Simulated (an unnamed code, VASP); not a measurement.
# TaC (TaC strained to the junction's net): VASP beside the unnamed code

Aim: how closely do two programs agree when they are given the same cell, functional and k mesh? The cell is generated by rule, not measured, and may not be a known phase. The structure shown is the end of the unnamed-code relaxation below.

Program: the unnamed code. Level of theory: plane waves, with VASP 6.6.1 beside it; PBE. Results are calculated unless marked as measured.

**1. Starting point**

The structure is trigonal, space group R-3m (No. 166). Conventional cell: a = 3.090 Å, b = 3.090 Å, c = 7.887 Å, α = 90.00°, β = 90.00°, γ = 120.00°. Ta has 6 C at 2.22 Å nearest. C has 6 Ta at 2.22 Å nearest. Farther neighbours are not listed.

**2. The unnamed code: relaxation, PBE**

The unnamed code runs on its default PAW (the set named soft_2) files.

This run makes the geometry at which the two programs are then compared.

input.yaml

```yaml
crystal:
  lattice:
    - [3.09, 0.0, 0.0]
    - [-1.545, 2.6760184977, 0.0]
    - [0.0, 0.0, 7.8930526368]
  atoms:
    - { symbol: Ta, position: [0.0, 0.0, 0.0] }
    - { symbol: C, position: [0.3333333333, 0.6666666667, 0.1666666667] }
    - { symbol: Ta, position: [0.6666666667, 0.3333333333, 0.3333333333] }
    - { symbol: C, position: [0.0, 0.0, 0.5] }
    - { symbol: Ta, position: [0.3333333333, 0.6666666667, 0.6666666667] }
    - { symbol: C, position: [0.6666666667, 0.3333333333, 0.8333333333] }
kpoints:
  mp_grid: { grid: [12, 12, 4] }
scf:
  occupations: { method: fermi_dirac, width: 0.1 }
  max_iter: 150
hamiltonian:
  xc: pbe
relax:
  f_tol: 0.01
  max_steps: 40
  cell: { fix: [a, b, angles] }
```

Started as:

```sh
$ dft run input.yaml --threads 4 --pin off --max-ram 10240MiB --backend cpu --events-out ev --progress --plain --runs-dir out
```

Numbers of over 12 decimals in the logs are rounded to 6 here.

The program printed:

```text
Engine: dft, aarch64-unknown-linux-gnu
Pseudopotentials: kind: paw
Pseudopotential: Ta, paw, valence charge 13, recommended cutoff 420 eV (normal), Ta.paw
Pseudopotential: C, paw, valence charge 4, recommended cutoff 420 eV (normal), C.paw
Functional definition: PBE
  parameter kappa = 0.804
  parameter beta = 0.066725
  exchange = pbe_x(kappa = kappa, mu = beta*pi^2/3)
  correlation = pbe_c(beta = beta)
Crystal: 6 atoms, lattice volume = 65.267 Å³
Basis set: ecut = 420 eV, 1239 PW (Γ), exchange–correlation on 48×48×108 points (8 copies of the dense FFT grid, shifted against one another)
Bands: 32, of which v1, the nominal top of the filled ones, is band 26 counted from 1 (25 counted from 0)
Symmetry: 36 space group operations
Space group: R-3m (ITA 166), of the structure as read, at distance tolerance 4.0e-5 Å
k-points: 69 of 576
Non-local potential: Ta, projectors of the file, l = 0: 3, l = 1: 2, l = 2: 2, l = 3: 1
Non-local potential: C, projectors of the file, l = 0: 2, l = 1: 2, l = 2: 1
PAW form: soft (Blöchl's): semilocal exchange-correlation on the pseudo side does not see the compensation charge
PAW one-centre angular grid: Ta, 590 points (default); XC on 64 Gauss nodes
PAW one-centre angular grid: C, 110 points (default); XC on 64 Gauss nodes
Initial density: superposition of atomic densities (neutral atoms: chi_scale 0, normalization atom), corrected by the library's trained network
Initial wavefunctions: pseudopotential atomic-orbital guess
Functional: x = pbe(κ = 0.804, μ = 0.219515), c = pbe(β = 0.066725)
SCF iter   1: F=—  HF=-30553.038216 eV  |F-HF|=—  |Δ(HF+E_count)|=         —  Δρ=2.00e-3  dr2=1.59e-3  ethr=1.77e-3  ⟨swp⟩=5.4  Hψ=8995  notcnv=0
preconditioner: auto → Kerker (q_TF=auto, 2.618 Å⁻¹)  [metal: Δε(μ)=0.021 eV  Ē_g=8.513 eV  σ=0.100 eV  W_gap=0.05  n_scr=24 (ndim 8)  ℏωp=23.9 eV  f_vac=0.000  D(μ)=1.84/eV (n_scr^D=4)]
SCF iter   2: F=—  HF=-30553.037969 eV  |F-HF|=—  |Δ(HF+E_count)|=   2.47e-4  Δρ=1.11e-3  dr2=3.57e-4  ethr=3.11e-6  ⟨swp⟩=2.0  Hψ=4494  notcnv=0
SCF iter   3: F=—  HF=-30553.038241 eV  |F-HF|=—  |Δ(HF+E_count)|=   2.72e-4  Δρ=2.60e-4  dr2=2.12e-5  ethr=7.01e-7  ⟨swp⟩=2.0  Hψ=3069  notcnv=0
SCF iter   4: F=—  HF=-30553.038290 eV  |F-HF|=—  |Δ(HF+E_count)|=   4.86e-5  Δρ=5.29e-5  dr2=1.73e-6  ethr=4.16e-8  ⟨swp⟩=2.0  Hψ=2923  notcnv=0
iter 5 did not close the SCF: its close was put off for the readings that it lacked (scf_convergence_deferred on its scf_iter line)
SCF iter   5: F=-30553.038290 eV  HF=-30553.038290 eV  |F-HF|=2.87e-8  |Δ(HF+E_count)|=   9.50e-8  Δρ=1.56e-5  dr2=9.52e-8  ethr=3.40e-9  ⟨swp⟩=2.0  Hψ=3123  notcnv=0
SCF iter   6: F=-30553.038290 eV  HF=-30553.038290 eV  |F-HF|=3.35e-10  |Δ(HF+E_count)|=  6.58e-10  Δρ=2.18e-6  dr2=1.95e-9  ethr=1.87e-10  ⟨swp⟩=2.9  Hψ=7525  notcnv=0
SCF 1 converged in 6 iterations: F = -30553.038290 eV  dr2 = 1.95e-9
  greatest PAW one-centre occupation: 0.999 electrons in one spin orbital (limit 2), on the Ta atom at site 4 (counted from 0), in its partial waves of l = 0
relax step   1: F+E_penalty+E_count = -30553.03828990 eV  Δ(F+E_penalty+E_count) = +0.000e0 eV  max|allowed force component| = 7.648e-27 eV/Å  Δτ_max = 0.0000 Å  P = +10.436 GPa  Ω = 65.267 Å³  fix = [a, b, alpha, beta, gamma]  reactions: a +15.871, b +15.871 GPa  (6 SCF iters, dr2 threshold 1.00e-7 eV, accepted)
[...]
relax step   2: F+E_penalty+E_count = -30553.03847312 eV  Δ(F+E_penalty+E_count) = -1.832e-4 eV  max|allowed force component| = 4.486e-27 eV/Å  Δτ_max = 0.0000 Å  P = +10.934 GPa  Ω = 65.178 Å³  energy of the carried Pulay correction = +1.736e-4 eV  fix = [a, b, alpha, beta, gamma]  reactions: a +16.201, b +16.201 GPa  (4 SCF iters, dr2 threshold 4.72e-7 eV, accepted)
[...]
relax step   3: F+E_penalty+E_count = -30553.03844325 eV  Δ(F+E_penalty+E_count) = +2.988e-5 eV  max|allowed force component| = 1.567e-26 eV/Å  Δτ_max = 0.0000 Å  P = +10.695 GPa  Ω = 65.220 Å³  energy of the carried Pulay correction = +9.031e-5 eV  fix = [a, b, alpha, beta, gamma]  reactions: a +16.043, b +16.043 GPa  (3 SCF iters, dr2 threshold 4.01e-7 eV, accepted)
[...]
relax step   4: F+E_penalty+E_count = -30553.03838254 eV  Δ(F+E_penalty+E_count) = +6.071e-5 eV  max|allowed force component| = 1.171e-27 eV/Å  Δτ_max = 0.0000 Å  P = +10.693 GPa  Ω = 65.220 Å³  fix = [a, b, alpha, beta, gamma]  reactions: a +16.042, b +16.042 GPa  stress off target by 3.65e-3 GPa on what of the cell is left free  SCF on the basis re-selected at this cell (its energy is not comparable with the rows above)  (4 SCF iters)
basis re-selected at this cell: Δ(F+E_penalty+E_count) = +6.071e-5 eV, ΔP = -0.002 GPa vs the last step (what re-selecting the basis moved, of the pressure what is left beyond the Pulay correction that the steps carried, after the strain that the cell walked since its last selection, with what the two solves' SCF thresholds leave and, on support functions, any second-order correction that the steps lacked; it is no m [...]
SCF converged after 4 iterations
Free energy (F): -30553.038383 eV
Harris-Foulkes:  -30553.038383 eV  (|F-HF|=5.09e-11)
Internal energy: -30552.978285 eV  (E = F + TS)
E sigma→0 (E₀):  -30553.008334 eV
Entropy (-TS):   -0.060098 eV (-10.016 meV/atom)
Fermi energy:    20.373486 eV
--- Per-component energies (eV) ---
  E_band       = -174.711232
  E_kinetic    = 1375.708792
  E_local      = -1626.897067  (includes V_loc(G=0)·N_el)
  E_nonlocal   = 123.953214
  E_hartree    = 556.284301
  E_xc         = -805.886555
  E_vxc        = -799.320217  (∫ρ·V_xc dr)
  E_paw        = -25488.444195  (= ΣΔE_a)
  E_vpaw       = -360.725046  (= ΣTr[D̂ρ^β])
  E_aug_tail   = 0.000470  (compensation charges beyond the density's cutoff)
  E_ewald      = -4687.697245
  E_smearing   = -0.060098  (= −TS)
  E_closure    = -0.000000  (closes the sum)
  Σ components = -30553.038383   (vs F -30553.038383, Δ=0.00e0)
--- Forces (eV/Å), atoms counted from 1 ---
  atom   1  Ta    -0.00000000     0.00000000     0.00000000
  atom   2  C      0.00000000    -0.00000000     0.00000000
  atom   3  Ta    -0.00000000    -0.00000000     0.00000000
  atom   4  C      0.00000000    -0.00000000     0.00000000
  atom   5  Ta    -0.00000000     0.00000000     0.00000000
  atom   6  C      0.00000000    -0.00000000    -0.00000000
  max |Σ_I F_I| component: 1.63e-27 eV/Å
--- Stress (GPa, compression-positive) ---
       16.041728       0.000000      -0.000000
        0.000000      16.041728      -0.000000
       -0.000000      -0.000000      -0.003651
  P = ⅓ Tr σ = 10.6933 GPa (106.933 kbar)
--- Relaxed structure (3 steps of the walk, 3 accepted, 1 SCFs on fresh bases) ---
  F+E_penalty+E_count = -30553.03838254 eV   max|allowed force component| = 1.171e-27 eV/Å   (the final SCF, on the basis selected at the relaxed cell)
  cell:  # Å, volume = 65.2204 Å³
    - [3.090000, 0, 0]
    - [-1.545000, 2.676018, 0]
    - [0, 0, 7.887437]
  atoms:
    - { symbol: Ta, position: [0, 0, 0] }
    - { symbol: C, position: [0.333333, 0.666667, 0.166667] }
    - { symbol: Ta, position: [0.666667, 0.333333, 0.333333] }
    - { symbol: C, position: [0, 0, 0.5] }
    - { symbol: Ta, position: [0.333333, 0.666667, 0.666667] }
    - { symbol: C, position: [0.666667, 0.333333, 0.833333] }
```

The job ended after 6.4 s (4 threads of Arm Neoverse V1, shared host; peak memory 0.45 GiB).

In the SCF lines HF is the Harris–Foulkes energy and dr2 the Hartree energy of the density residual, in eV; the loop may stop once dr2 is under the threshold and the program's other checks hold. Hψ counts applications of the Hamiltonian.

**3. VASP: single point, PBE**

The same cell, functional, mesh and smearing now go to VASP, with its own data sets.

Lines of VASP's logs that name or quote its potential files are left out.

INCAR

```
SYSTEM = TaC
PREC = Accurate
ENCUT = 600
EDIFF = 1E-06
NELM = 120
ISMEAR = -1
SIGMA = 0.1
LREAL = .FALSE.
ALGO = Normal
GGA = PE
NBANDS = 28
LASPH = .TRUE.
LORBIT = 11
LWAVE = .FALSE.
LCHARG = .FALSE.
ISIF = 2
GGA_COMPAT = .FALSE.
KPAR = 2
```

POSCAR

```
TaC
1.0
    3.0900000000      0.0000000000      0.0000000000
   -1.5450000000      2.6760184977      0.0000000000
    0.0000000000      0.0000000000      7.8874372778
Ta C
3 3
Direct
    0.0000000000      0.0000000000      0.0000000000
    0.6666666667      0.3333333333      0.3333333333
    0.3333333333      0.6666666667      0.6666666667
    0.3333333333      0.6666666667      0.1666666667
    0.0000000000      0.0000000000      0.5000000000
    0.6666666667      0.3333333333      0.8333333333
```

KPOINTS

```
Automatic mesh
0
Gamma
12 12 4
0 0 0
```

PAW data sets: Ta_pv and C (PBE family, release 64).

Started as:

```sh
$ mpirun -np 2 vasp_std
```

The program printed:

```text
[banner, memory and clock lines left out]
running    2 mpi-ranks, on    1 nodes
 distrk:  each k-point on    1 cores,    2 groups
 distr:  one band on    1 cores,    1 groups

 POSCAR found type information on POSCAR TaC
 POSCAR found :  2 types and       6 ions
 LDA part: xc-table for (Slater+PW92), standard interpolation
 POSCAR, INCAR and KPOINTS ok, starting setup
 FFT: planning ... GRIDC
 FFT: planning ... GRID_SOFT
 FFT: planning ... GRID
 WAVECAR not read
 entering main loop
       N       E                     dE             d eps       ncg     rms          rms(c)
DAV:   1     0.415414389085E+03    0.41541E+03   -0.26617E+04  3864   0.184E+03
DAV:   2    -0.529602366945E+02   -0.46837E+03   -0.45781E+03  4440   0.493E+02
DAV:   3    -0.764376426467E+02   -0.23477E+02   -0.23043E+02  4944   0.968E+01
DAV:   4    -0.768958516574E+02   -0.45821E+00   -0.45199E+00  4920   0.124E+01
DAV:   5    -0.769031990474E+02   -0.73474E-02   -0.73129E-02  4960   0.139E+00    0.439E+01
DAV:   6    -0.666472537719E+02    0.10256E+02   -0.58874E+01  4540   0.378E+01    0.179E+01
DAV:   7    -0.665247399156E+02    0.12251E+00   -0.16942E+00  4612   0.735E+00    0.816E+00
DAV:   8    -0.664856111865E+02    0.39129E-01   -0.11620E-01  4532   0.211E+00    0.567E-01
DAV:   9    -0.664827421794E+02    0.28690E-02   -0.31613E-02  4944   0.736E-01    0.210E-01
DAV:  10    -0.664823615805E+02    0.38060E-03   -0.63072E-03  4844   0.494E-01    0.767E-02
DAV:  11    -0.664822780121E+02    0.83568E-04   -0.28129E-04  4996   0.109E-01    0.253E-02
DAV:  12    -0.664822658396E+02    0.12172E-04   -0.99818E-05  4972   0.563E-02    0.105E-02
DAV:  13    -0.664822648478E+02    0.99182E-06   -0.44897E-06  4104   0.131E-02
   1 F= -.66482265E+02 E0= -.66452175E+02  d E =-.601801E-01
```

OUTCAR, selected parts (step 3):

```text
ion  position               nearest neighbor table
   1  0.000  0.000  0.000-   4 2.22   6 2.22   6 2.22   4 2.22   6 2.22   4 2.22   2 3.18   3 3.18
                             3 3.18   2 3.18   2 3.18   3 3.18
   2  0.667  0.333  0.333-   4 2.22   4 2.22   4 2.22   5 2.22   5 2.22   5 2.22   1 3.18   1 3.18
                             1 3.18   3 3.18   3 3.18   3 3.18
   3  0.333  0.667  0.667-   6 2.22   6 2.22   6 2.22   5 2.22   5 2.22   5 2.22   1 3.18   1 3.18
                             1 3.18   2 3.18   2 3.18   2 3.18
   4  0.333  0.667  0.167-   2 2.22   2 2.22   2 2.22   1 2.22   1 2.22   1 2.22
   5  0.000  0.000  0.500-   2 2.22   3 2.22   2 2.22   3 2.22   2 2.22   3 2.22
   6  0.667  0.333  0.833-   3 2.22   3 2.22   3 2.22   1 2.22   1 2.22   1 2.22

  LATTYP: Found a hexagonal cell.
 ALAT       =     3.0900000000
 C/A-ratio  =     2.5525686983

 Subroutine GETGRP returns: Found 12 space group operations
 (whereof 12 operations were pure point group operations)

The static configuration has the point symmetry D_3d.

 Found     69 irreducible k-points:

   k-points           NKPTS =     69   k-points in BZ     NKDIM =     69   number of bands    NBANDS=     28

   dimension x,y,z NGX =    28 NGY =   28 NGZ =   64
   dimension x,y,z NGXF=    56 NGYF=   56 NGZF=  128

   ENCUT  =  600.0 eV  44.10 Ry    6.64 a.u.   6.17  6.17 15.75*2*pi/ulx,y,z

   NELECT =      45.0000    total number of electrons

 k-points in reciprocal lattice and weights: Automatic mesh
   0.00000000  0.00000000  0.00000000       0.002
   0.08333333  0.00000000  0.00000000       0.010
   0.16666667  0.00000000  0.00000000       0.010
   0.25000000  0.00000000  0.00000000       0.010
   0.33333333 -0.00000000  0.00000000       0.010
   0.41666667  0.00000000  0.00000000       0.010
   0.50000000  0.00000000  0.00000000       0.005
   0.08333333  0.08333333  0.00000000       0.010
   0.16666667  0.08333333  0.00000000       0.021
[...]
0.33333333  0.25000000  0.50000000       0.021
   0.33333333  0.33333333  0.50000000       0.003

 average (electrostatic) potential at core
       1 -35.0289       2 -35.0289       3 -35.0289       4 -46.5172       5 -46.5172
       6 -46.5172

 E-fermi :   8.5533

 k-point     1 :       0.0000    0.0000    0.0000
  band No.  band energies     occupation
    ...
     20       7.3916      1.99998
     21       7.3916      1.99998
     22       7.8600      1.99805
     23       8.1991      1.94372
     24       8.1991      1.94372
     25       9.2717      0.00152
     26       9.2717      0.00152
     27      10.0170      0.00000
     28      10.0171      0.00000

 k-point     2 :       0.0833    0.0000    0.0000
  band No.  band energies     occupation
    ...
     20       6.5951      2.00000
     21       6.9515      2.00000
     22       7.0951      2.00000
     23       8.1235      1.97317
     24       8.5954      0.79267
     25       9.0553      0.01312
     26       9.5718      0.00008
     27      10.1321      0.00000
     28      10.1428      0.00000

 k-point     3 :       0.1667    0.0000    0.0000
  band No.  band energies     occupation
    ...
     20       5.4809      2.00000
     21       6.0400      2.00000
     22       7.2679      1.99999
     23       8.0584      1.98591
     24       8.6410      0.58750
     25       9.1974      0.00318
     26       9.4619      0.00023
     27      10.8271      0.00000
     28      11.3542      0.00000

  Total        6.8017832      6.8017832      0.2859989     -0.0000000     -0.0000000      0.0000000
  in kB      167.0897679    167.0897679      7.0257303     -0.0000000     -0.0000000      0.0000000
  external PRESSURE =     113.7350887 kB  Pullay stress =       0.0000000 kB

  energy-cutoff  :      600.00
  volume of cell :       65.22
      direct lattice vectors                 reciprocal lattice vectors
     3.090000000  0.000000000  0.000000000     0.323624595  0.186844747  0.000000000
    -1.545000000  2.676018498  0.000000000     0.000000000  0.373689495  0.000000000
     0.000000000  0.000000000  7.887437278     0.000000000  0.000000000  0.126783893

 POSITION                                       TOTAL-FORCE (eV/Angst)
 -----------------------------------------------------------------------------------
      0.00000      0.00000      0.00000         0.000000     -0.000000      0.000000
      1.54500      0.89201      2.62915         0.000000     -0.000000      0.000000
     -0.00000      1.78401      5.25829        -0.000000     -0.000000     -0.000000
     -0.00000      1.78401      1.31457        -0.000000      0.000000      0.000000
      0.00000      0.00000      3.94372        -0.000000     -0.000000      0.000000
      1.54500      0.89201      6.57286         0.000000     -0.000000      0.000000
 -----------------------------------------------------------------------------------
    total drift:                               -0.000000      0.000000      0.000000

  FREE ENERGIE OF THE ION-ELECTRON SYSTEM (eV)
  ---------------------------------------------------
  free  energy   TOTEN  =       -66.4822648478 eV

  energy  without entropy=      -66.4220847691  energy(sigma->0) =      -66.45217481

 total charge
# of ion       s       p       d       tot
------------------------------------------
    1        0.307   6.283   2.413   9.003
    2        0.307   6.283   2.413   9.003
    3        0.307   6.283   2.413   9.003
    4        0.867   1.598   0.000   2.465
    5        0.867   1.598   0.000   2.465
    6        0.867   1.598   0.000   2.465
--------------------------------------------------
tot          3.521  23.643   7.239  34.403

[... 3 further parts left out ...]
```

The run ends at a pressure of 11.37 GPa.

**4. Side by side**

Known differences besides the potentials themselves: the data sets hold 51 valence electrons in the unnamed code (on its default PAW (the set named soft_2) files) and 45 in VASP; the cutoff is 420 eV in the unnamed code and 600 eV in VASP; the unnamed code's pressure holds a Pulay correction, VASP's none. Total energies have different zeros and are not compared.

Compared:

| quantity | unnamed code | VASP | difference |
| --- | --- | --- | --- |
| pressure (GPa) | 10.69 | 11.37 | -0.68 |

**5. Outcome**

- difference in pressure (single point, PBE): -0.68 GPa

**Reading.** The difference in pressure is -0.68 GPa (single point, PBE), within the 1 GPa picked in this series as the mark of a large difference. The data sets hold unlike numbers of valence electrons (51 in the unnamed code and 45 in VASP), so part of the differences may come from the potentials. How closely two codes agree says nothing of how well the functional describes the real material.

[Lines on the potential files, build, host, timing and source positions are cut from VASP's logs without a mark.]

[Logs are printed without paths, hosts, clocks, repeated set-up lines and the standing remarks that a program may print on its own settings, such as how far it seeks lower states.]

[Hosts, paths, dates, database ids (printed as entryN), source tags and the programs' standing remarks are cut or masked in the printed files.]

[VASP runs that did not converge can be left out without a line of their own.]
